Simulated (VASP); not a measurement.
These are PBE GGA, VASP's PBE PAW potentials (set 64) (plane waves; VASP 6.6.1) values and carry that method's errors.

A VASP calculation is set up with these files.

File POSCAR:
```
CdI2
1
    2.1200000000    -3.6719480000     0.0000000000
    2.1200000000     3.6719480000     0.0000000000
    0.0000000000     0.0000000000     6.8600000000
Cd I
1 2
Direct
  0.0000000000   0.0000000000   0.0000000000
  0.3333330000   0.6666670000   0.2490000000
  0.6666670000   0.3333330000   0.7510000000
```

### KPOINTS
```
Automatic mesh
0
Gamma
3 3 2
0 0 0
```

INCAR:
```
SYSTEM  =  CdI2
PREC  =  Accurate; ENCUT  =  300; LREAL  =  .False.
LASPH  =  .True.
EDIFF  =  1E-6; NELM  =  100; ALGO  =  Normal
LMAXMIX  =  4
ISMEAR  =  -1; SIGMA  =  0.05
GGA  =  PE
ISIF  =  2
LWAVE  =  .False.; LCHARG  =  .False.
```

POTCAR, in this order: Cd I (PBE.64 set). Program: vasp_std.

At this cut-off the stress carries a Pulay error, which pulls relaxed volumes low. Gaps are read on the run's mesh, which can miss a band edge. Unless said otherwise, spin-orbit coupling is left out, though it shifts the bands of the heavy elements here.

Q: Predict the energy per atom (σ→0), pressure, band gap (on the k-mesh).

A: 
```json
{
  "energy per atom (σ→0)": "-1.780 eV/atom",
  "band gap (on the k-mesh)": "2.48 eV",
  "pressure": "26.3 kbar"
}
```

OSZICAR:
```
...
DAV:   7    -0.534232205312E+01    0.28742E-01   -0.27237E-01   225   0.332E+00    0.210E+00
DAV:   8    -0.534118868922E+01    0.11334E-02   -0.35773E-02   215   0.213E+00    0.496E-01
DAV:   9    -0.534108399875E+01    0.10469E-03   -0.31818E-03   227   0.630E-01    0.163E-01
DAV:  10    -0.534112704871E+01   -0.43050E-04   -0.34222E-04   225   0.185E-01    0.400E-02
DAV:  11    -0.534113653339E+01   -0.94847E-05   -0.23112E-05   237   0.415E-02    0.144E-02
DAV:  12    -0.534113848481E+01   -0.19514E-05   -0.27881E-06   220   0.156E-02    0.722E-03
DAV:  13    -0.534113936684E+01   -0.88204E-06   -0.16577E-06   166   0.905E-03
   1 F= -.53411394E+01 E0= -.53411394E+01  d E =-.432639E-10
```

The structure is a typed CdI2 crystal (P-3m1). The cell was not relaxed at this level. The k-mesh is coarse (spacing up to 0.57 per Å, 2π included), so the numbers may not be converged in it. The run is one of a series of settings (KPOINTS 3×3×2 Γ-centred mesh against the base run), some of them coarse on purpose.
